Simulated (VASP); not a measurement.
# Sc12F (a cell with a defect) in VASP: a series of runs, part 2 of 2

VASP 6.6.1. The steps go on from the part before.

### Step 3. Single point, LDA

File INCAR:

```
SYSTEM = Sc12F
PREC = Accurate
ENCUT = 520
EDIFF = 1E-6
ISMEAR = -1
SIGMA = 0.1
LREAL = .FALSE.
LASPH = .TRUE.
NELM = 60
ALGO = Normal
ISIF = 2
LWAVE = .FALSE.
LCHARG = .FALSE.
NBANDS = 82
```

File KPOINTS:

```
Automatic mesh
0
G
  2 1 2
  0 0 0
```

File POSCAR:

```
Sc12F
1.0
    6.6200000000      0.0000000000      0.0000000000
   -4.9650000000      8.5996320000      0.0000000000
    0.0000000000      0.0000000000      5.2761400000
Sc F
12 1
Direct
    0.0499115553     -0.0075700914      0.0250372431
    0.2016940950      0.2165790350      0.5671570504
   -0.0093873944      0.2998500401      0.0519508580
    0.1933245835      0.5446744698      0.4984325662
    0.0128203159      0.6536093637     -0.0170010652
    0.1902422281      0.8803632528      0.4722581281
    0.4988245282     -0.0358271145      0.0213982192
    0.6877143854      0.2114741654      0.5359220946
    0.5484140589      0.3164554018      0.0404272821
    0.7104669711      0.5451744912      0.4713294189
    0.5136927868      0.6281664146     -0.0169821119
    0.7249890975      0.8785957353      0.5211575129
    0.3498877482      0.7661141779      0.7722880742
```

Potentials or basis: VASP PAW LDA potentials, release 64 (Sc_sv, F).

Command:

```bash
$ cat potpaw_LDA.64/Sc_sv/POTCAR potpaw_LDA.64/F/POTCAR > POTCAR
$ mpirun -np 1 vasp_std > vasp.out
```

OUTCAR:

```text
SYSTEM = Sc12F
   PREC = Accurate
   ENCUT = 520
   EDIFF = 1E-6
   ISMEAR = -1
   LREAL = .FALSE.
   LASPH = .TRUE.
   NELM = 60
   ISIF = 2

 ion  position               nearest neighbor table
   1  0.050  0.992  0.025-   6 2.95   2 3.09   7 3.12  12 3.21  12 3.25   5 3.26   9 3.26   3 3.27
                             6 3.41
   2  0.202  0.217  0.567-   1 3.09   9 3.20   3 3.21   8 3.25  12 3.27   4 3.31   6 3.34   3 3.34
                            10 3.36   8 3.38   9 3.42
   3  0.991  0.300  0.052-   9 3.01   8 3.09   4 3.16   2 3.21   8 3.23   1 3.27   7 3.30   2 3.34
                            11 3.39
   4  0.193  0.545  0.498-  13 2.39  11 3.16   3 3.16  10 3.20   5 3.23  11 3.29   2 3.31   8 3.33
                             6 3.35   5 3.36  10 3.42  12 3.42
   5  0.013  0.654  0.983-  13 2.23  10 3.11   7 3.16  11 3.19  10 3.21   4 3.23   9 3.23   6 3.24
                             1 3.26   6 3.33   4 3.36
   6  0.190  0.880  0.472-  13 2.47   1 2.95   7 2.97  12 3.08   5 3.24  10 3.25   8 3.31   5 3.33
                             2 3.34   4 3.35   7 3.40   1 3.41
   7  0.499  0.964  0.021-  13 2.15   6 2.97   1 3.12   5 3.16   3 3.30   8 3.33  12 3.34  12 3.35
                             9 3.35  11 3.39   6 3.40
[... 547 lines left out ...]
  --------------------------------------------------------------------------------------
  -------------------------------------------------------------------------------------
  Total       -6.2371810     -9.4287279     -9.0961052      0.2821335     -0.0541789     -0.1674094
  in kB      -33.2693839    -50.2932290    -48.5190055      1.5049121     -0.2889923     -0.8929685
  external PRESSURE =     -44.0272061 kB  Pullay stress =       0.0000000 kB

 VOLUME and BASIS-vectors are now :
 -----------------------------------------------------------------------------
  energy-cutoff  :      520.00
  volume of cell :      300.37
      direct lattice vectors                 reciprocal lattice vectors
     6.620000000  0.000000000  0.000000000     0.151057402  0.087213034  0.000000000
    -4.965000000  8.599632000  0.000000000     0.000000000  0.116284046  0.000000000
     0.000000000  0.000000000  5.276140000     0.000000000  0.000000000  0.189532499

 POSITION                                       TOTAL-FORCE (eV/Angst)
 -----------------------------------------------------------------------------------
     -4.59700      8.53453      0.13210        -0.512395     -0.119962     -0.089561
      0.25990      1.86250      2.99240         0.044639     -0.011637     -0.653546
      5.06910      2.57860      0.27410         0.615777      0.330222     -0.143326
     -1.42450      4.68400      2.62980         0.106488     -0.172896     -0.160646
     -3.16030      5.62080      5.18644        -0.079407     -0.108980     -0.006717
     -3.11160      7.57080      2.49170         0.390029     -0.159275      0.731807
     -1.48490      8.29153      0.11290         0.427399      0.845481     -0.053616
      3.50270      1.81860      2.82760         0.243353     -0.299560      0.146310
      2.05930      2.72140      0.21330        -0.691247      0.005443     -0.033530
      1.99650      4.68830      2.48680        -0.344837     -0.068884      0.385903
      0.28180      5.40200      5.18654        -0.101385      0.177214      0.317966
      0.43720      7.55560      2.74970        -0.391863     -0.110081     -0.092521
     -1.48750      6.58830      4.07470         0.293448     -0.307084     -0.348523
 -----------------------------------------------------------------------------------
    total drift:                                0.000707     -0.000041     -0.000766

  FREE ENERGIE OF THE ION-ELECTRON SYSTEM (eV)
  ---------------------------------------------------
  free  energy   TOTEN  =       -87.0760644784 eV

  energy  without entropy=      -86.3598181592  energy(sigma->0) =      -86.71794132
```

stdout:

```text
POSCAR found type information on POSCAR ScF
 POSCAR found :  2 types and      13 ions
 scaLAPACK will be used
 LDA part: xc-table for (Slater(with rela. corr.)+CA(PZ))
 , standard interpolation
 POSCAR, INCAR and KPOINTS ok, starting setup
 FFT: planning ... GRIDC
 FFT: planning ... GRID_SOFT
 FFT: planning ... GRID
 WAVECAR not read
 entering main loop
```

Wall time 8.3 min (1 thread of AMD EPYC 7R13, shared host); peak memory 0.29 GiB.

What came out:

```yaml
Free_energy: -87.0761 eV
Pressure: -4.4 GPa
Largest_force: 0.949 eV/Å
```

Forces on the atoms (eV/Å):
```
Sc  -0.512 -0.120 -0.090
Sc   0.045 -0.012 -0.654
Sc   0.616  0.330 -0.143
Sc   0.106 -0.173 -0.161
Sc  -0.079 -0.109 -0.007
Sc   0.390 -0.159  0.732
Sc   0.427  0.845 -0.054
Sc   0.243 -0.300  0.146
Sc  -0.691  0.005 -0.034
Sc  -0.345 -0.069  0.386
Sc  -0.101  0.177  0.318
Sc  -0.392 -0.110 -0.093
F    0.293 -0.307 -0.349
```

Levels at points of the mesh, in eV from the Fermi level:
| k point | band 67 | band 68 | band 69 | band 70 | band 71 | band 72 |
| --- | --- | --- | --- | --- | --- | --- |
| (0.00, 0.00, 0.00) | -0.49 | -0.41 | -0.33 | -0.30 | -0.22 | -0.07 |
| (0.50, 0.00, 0.00) | -0.44 | -0.38 | -0.33 | -0.23 | -0.17 | 0.06 |
| (0.00, 0.00, 0.50) | -0.07 | -0.05 | 0.04 | 0.11 | 0.16 | 0.21 |
| (0.50, 0.00, 0.50) | -0.04 | 0.01 | 0.07 | 0.11 | 0.19 | 0.25 |

Caveat: the k points lie up to 0.73 Å⁻¹ apart; an odd number of electrons without spin polarisation forces a metal; a magnetic or distorted state may lie lower.

### Step 4. Single point, LDA

File INCAR:

```
  PREC = Accurate
  ENCUT = 520
  EDIFF = 1E-6
  ISMEAR = -1
  SIGMA = 0.1
  LREAL = F
  LASPH = T
  NELM = 100
  ALGO = Normal
  ISIF = 2
  LWAVE = F
  LCHARG = F
  NBANDS = 82
```

File KPOINTS:

```
regular mesh
0
Gamma
  2 1 2
```

File POSCAR:

```
Sc12F
1.0
    6.6200000000      0.0000000000      0.0000000000
   -4.9650000000      8.5996320000      0.0000000000
    0.0000000000      0.0000000000      5.2761400000
Sc F
12 1
Direct
    0.0401517335     -0.0260011126      0.0384182376
    0.1970956690      0.1801356151      0.5141448104
    0.0260263574      0.3188508532      0.0159207299
    0.1944390246      0.5144987599      0.5035120372
    0.0164039619      0.6380854437      0.0468334805
    0.2164192685      0.8813284103      0.5261232644
    0.5492111579     -0.0018372879      0.0510979618
    0.7337760147      0.2159511012      0.5129886622
    0.5297298755      0.2984313747      0.0399534508
    0.6717748446      0.5076031160      0.5267487216
    0.5343848713      0.6482835545      0.0251509626
    0.7013537841      0.8481293153      0.5390114743
    0.3693051231      0.7767774249      0.8197659653
```

Command:

```bash
$ cat potpaw_LDA.64/Sc_sv/POTCAR potpaw_LDA.64/F/POTCAR > POTCAR
$ mpirun -np 1 vasp_std > vasp.out
```

Wall time 6.4 min (1 thread of AMD EPYC 7R13, shared host); peak memory 0.29 GiB.

Results (log left out):

| Quantity | Value |
| --- | --- |
| Free energy | -87.1947 eV |
| Pressure | -4.5 GPa |
| Largest force | 0.817 eV/Å |

Forces in eV/Å, atoms in the order of the input:
```
Sc  -0.435  0.019 -0.052
Sc  -0.374  0.483  0.220
Sc   0.546 -0.259 -0.030
Sc   0.112  0.365  0.228
Sc   0.269  0.276 -0.298
Sc   0.199 -0.516  0.263
Sc   0.189 -0.760 -0.232
Sc  -0.302 -0.560  0.314
Sc  -0.243  0.333 -0.304
Sc   0.071  0.641  0.194
Sc  -0.212 -0.282  0.173
Sc   0.076  0.390 -0.137
F    0.104 -0.129 -0.338
```

Stress tensor (GPa, compression positive):
```
-5.02 -0.34  0.01
-0.34 -3.18  0.28
 0.01  0.28 -5.42
```

Levels at points of the mesh, in eV from the Fermi level:
```csv
k point,band 67,band 68,band 69,band 70,band 71,band 72
"(0.00, 0.00, 0.00)",-0.46,-0.44,-0.37,-0.32,-0.28,-0.13
"(0.50, 0.00, 0.00)",-0.46,-0.42,-0.37,-0.33,-0.23,0.01
"(0.00, 0.00, 0.50)",-0.03,-0.01,0.06,0.09,0.15,0.22
"(0.50, 0.00, 0.50)",0.00,0.02,0.15,0.19,0.20,0.25
```

Caveat: the k points lie up to 0.73 Å⁻¹ apart; an odd number of electrons without spin polarisation forces a metal; a magnetic or distorted state may lie lower.
